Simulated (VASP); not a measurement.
Output of a VASP run:

### OUTCAR
```
 ion  position               nearest neighbor table
   1  0.333  0.667  0.250-   4 2.51   5 2.51   4 2.51   5 2.51   4 2.51   5 2.51
   2  0.667  0.333  0.750-   3 2.51   6 2.51   3 2.51   6 2.51   3 2.51   6 2.51
   3  0.333  0.667  0.880-   2 2.51   2 2.51   2 2.51
   4  0.667  0.333  0.380-   1 2.51   1 2.51   1 2.51
   5  0.667  0.333  0.120-   1 2.51   1 2.51   1 2.51
   6  0.333  0.667  0.620-   2 2.51   2 2.51   2 2.51
  LATTYP: Found a hexagonal cell.
 ALAT       =     3.2500593115
 C/A-ratio  =     3.9286617072
 Subroutine PRICEL returns:
 Original cell was already a primitive cell.
 Subroutine GETGRP returns: Found 24 space group operations
The static configuration has the point symmetry D_3d.
 The point group associated with its full space group is D_6h.
The dynamic configuration has the point symmetry D_3d.
 Subroutine INISYM returns: Found 24 space group operations
 Subroutine IBZKPT returns following result:
 Found     24 irreducible k-points:

 Following reciprocal coordinates:
            Coordinates               Weight
  0.000000  0.000000  0.000000      1.000000
  0.111111 -0.000000  0.000000      6.000000
  0.222222  0.000000  0.000000      6.000000
  0.333333  0.000000  0.000000      6.000000
  0.444444  0.000000  0.000000      6.000000
  0.111111  0.111111  0.000000      6.000000
  0.222222  0.111111  0.000000     12.000000
  0.333333  0.111111  0.000000     12.000000
  0.444444  0.111111  0.000000      6.000000
  0.222222  0.222222  0.000000      6.000000
  0.333333  0.222222  0.000000     12.000000
  0.333333  0.333333  0.000000      2.000000
  0.000000  0.000000  0.500000      1.000000
  0.111111 -0.000000  0.500000      6.000000
  0.222222  0.000000  0.500000      6.000000
  0.333333  0.000000  0.500000      6.000000
  0.444444  0.000000  0.500000      6.000000
  0.111111  0.111111  0.500000      6.000000
  0.222222  0.111111  0.500000     12.000000
  0.333333  0.111111  0.500000     12.000000
  0.444444  0.111111  0.500000      6.000000
  0.222222  0.222222  0.500000      6.000000
  0.333333  0.222222  0.500000     12.000000
  0.333333  0.333333  0.500000      2.000000
   k-points           NKPTS =     24   k-points in BZ     NKDIM =     24   number of bands    NBANDS=     31
   number of dos      NEDOS =    601   number of ions     NIONS =      6
   total plane-waves  NPLWV =  55296
   dimension x,y,z NGX =    24 NGY =   24 NGZ =   96
   dimension x,y,z NGXF=    48 NGYF=   48 NGZF=  192
   ions per type =               2   4
   PREC   = accura    normal or accurate (medium, high low for compatibility)
   ISTART =      0    job   : 0-new  1-cont  2-samecut
   ICHARG =      2    charge: 1-file 2-atom 10-const
   ISPIN  =      1    spin polarized calculation?
   LNONCOLLINEAR =      F non collinear calculations
   LSORBIT =      F    spin-orbit coupling
   INIWAV =      1    electr: 0-lowe 1-rand  2-diag
   ENCUT  =  520.0 eV  38.22 Ry    6.18 a.u.   6.04  6.04 23.74*2*pi/ulx,y,z
   NELM   =    100;   NELMIN=  2; NELMDL= -5     # of ELM steps
   EDIFF  = 0.1E-06   stopping-criterion for ELM
   LREAL  =      F    real-space projection
   NLSPLINE    = F    spline interpolate recip. space projectors
   LMAXMIX     =    4 max onsite mixed and CHGCAR
   VOSKOWN=      0    Vosko Wilk Nusair interpolation
   EDIFFG = 0.1E-05   stopping-criterion for IOM
   NSW    =      0    number of steps for IOM
   NBLOCK =      1;   KBLOCK =      1    inner block; outer block
   IBRION =     -1    ionic relax: 0-MD 1-quasi-New 2-CG
   NFREE  =      0    steps in history (QN), initial steepest desc. (CG)
   ISIF   =      2    stress and relaxation
   ISYM   =      2    0-nonsym 1-usesym 2-fastsym
   TEIN   =    0.0    initial temperature
   TEBEG  =    0.0;   TEEND  =   0.0 temperature during run
   SMASS  =  -3.00    Nose mass-parameter (am)
   PSTRESS=    0.0 pullay stress
   NELECT =      52.0000    total number of electrons
   EFERMI =   0.00;   METHOD = LEGACY
   ISMEAR =    -5;   SIGMA  =   0.20  broadening in eV -4-tet -1-fermi 0-gaus
...
```

OSZICAR:
```
       N       E                     dE             d eps       ncg     rms          rms(c)
DAV:   1     0.463300485909E+03    0.46330E+03   -0.28747E+04  1672   0.157E+03
DAV:   2    -0.181301387825E+02   -0.48143E+03   -0.47017E+03  1788   0.404E+02
DAV:   3    -0.467389558511E+02   -0.28609E+02   -0.28416E+02  1923   0.817E+01
DAV:   4    -0.472788242689E+02   -0.53987E+00   -0.53824E+00  1785   0.109E+01
DAV:   5    -0.472890854233E+02   -0.10261E-01   -0.10258E-01  1895   0.137E+00    0.276E+01
DAV:   6    -0.459466689801E+02    0.13424E+01   -0.14613E+01  1752   0.213E+01    0.757E+00
DAV:   7    -0.456112547034E+02    0.33541E+00   -0.90364E+00  1683   0.147E+01    0.723E+00
DAV:   8    -0.452717461029E+02    0.33951E+00   -0.14577E+00  1803   0.655E+00    0.173E+00
DAV:   9    -0.452739412247E+02   -0.21951E-02   -0.12624E-01  1915   0.168E+00    0.830E-01
DAV:  10    -0.452690272266E+02    0.49140E-02   -0.26664E-02  1853   0.977E-01    0.110E-01
DAV:  11    -0.452691051993E+02   -0.77973E-04   -0.93308E-04  1973   0.171E-01    0.403E-02
DAV:  12    -0.452690983568E+02    0.68425E-05   -0.48722E-05  1796   0.386E-02    0.235E-02
DAV:  13    -0.452690961845E+02    0.21723E-05   -0.43992E-05  1960   0.369E-02    0.140E-02
DAV:  14    -0.452690953615E+02    0.82298E-06   -0.65182E-06  1903   0.152E-02    0.107E-03
DAV:  15    -0.452690953776E+02   -0.16144E-07   -0.14452E-07  1249   0.213E-03
   1 F= -.45269095E+02 E0= -.45269095E+02  d E =0.000000E+00
```

OUTCAR:
```
------------------------ aborting loop because EDIFF is reached ----------------------------------------
  FORCE on cell =-STRESS in cart. coord.  units (eV):
  Direction    XX          YY          ZZ          XY          YZ          ZX
  --------------------------------------------------------------------------------------
  Total        0.0722497      0.0722497     -0.0848230      0.0000000      0.0000000      0.0000000
  in kB        0.9910546      0.9910548     -1.1635240      0.0000000      0.0000000      0.0000000
  external PRESSURE =       0.2728618 kB  Pullay stress =       0.0000000 kB
  volume of cell :      116.80
      direct lattice vectors                 reciprocal lattice vectors
     1.625029480 -2.814634029  0.000000000     0.307686726 -0.177642988  0.000000000
     1.625029480  2.814634029  0.000000000     0.307686726  0.177642988  0.000000000
     0.000000000  0.000000000 12.768383563     0.000000000  0.000000000  0.078318449
  FREE ENERGIE OF THE ION-ELECTRON SYSTEM (eV)
  ---------------------------------------------------
  free  energy   TOTEN  =       -45.2690953776 eV

  energy  without entropy=      -45.2690953776  energy(sigma->0) =      -45.26909538

 total charge

# of ion       s       p       d       tot
------------------------------------------
    1        2.284   6.197   4.012  12.493
    2        2.284   6.197   4.012  12.493
    3        1.483   2.339   0.070   3.892
    4        1.483   2.339   0.070   3.892
    5        1.483   2.339   0.070   3.892
    6        1.483   2.339   0.070   3.892
--------------------------------------------------
tot         10.502  21.751   8.301  40.554

 Electric field gradients after diagonalization (V/A^2)
 (convention: |V_zz| > |V_xx| > |V_yy|)
----------------------------------------------------------------------
 ion       V_xx      V_yy      V_zz     asymmetry (V_yy - V_xx)/ V_zz
----------------------------------------------------------------------
   1      37.009    37.005   -74.014       0.000
   2      37.009    37.005   -74.014       0.000
   3      47.441    47.440   -94.882       0.000
   4      47.441    47.440   -94.882       0.000
   5      47.441    47.440   -94.882       0.000
   6      47.441    47.440   -94.882       0.000
```
(Selected blocks of OUTCAR.)

### POSCAR
```
MoSe2
1
    1.6250294798    -2.8146340291     0.0000000000
    1.6250294798     2.8146340291    -0.0000000000
    0.0000000000     0.0000000000    12.7683835629
Mo Se
2 4
Direct
  0.3333330000   0.6666670000   0.2500000000
  0.6666670000   0.3333330000   0.7500000000
  0.3333330000   0.6666670000   0.8801360961
  0.6666670000   0.3333330000   0.3801360961
  0.6666670000   0.3333330000   0.1198639039
  0.3333330000   0.6666670000   0.6198639039
```

### Question
Reconstruct the remaining input files.

### Answer
One answer among several that fit: the input of the run itself, LDA (Ceperley-Alder, Perdew-Zunger), plane waves, VASP's LDA PAW potentials (set 64).

**KPOINTS**
```
Automatic mesh
0
Gamma
9 9 2
0 0 0
```

### INCAR
```
LWAVE  =  .False.
NEDOS  =  601
PREC  =  Accurate
LASPH  =  .True.   # aspherical one-centre terms
LREAL  =  .False.   # projection in real space or not
NELM  =  100   # most electronic steps
ALGO  =  Normal   # blocked Davidson
LCHARG  =  .True.
LMAXMIX  =  4   # l cut-off of mixed one-centre charges
SYSTEM  =  MoSe2
ISIF  =  2   # forces and stress, cell fixed
LEFG  =  .True.
ISMEAR  =  -5   # tetrahedra, Bloechl
ENCUT  =  520   # plane-wave cut-off (eV)
LORBIT  =  11
EDIFF  =  1E-7
```

POTCAR, in this order: Mo_sv Se (LDA.64 set). Program: vasp_std.

The compound is MoSe2 in the 2H layered structure. It was relaxed first.
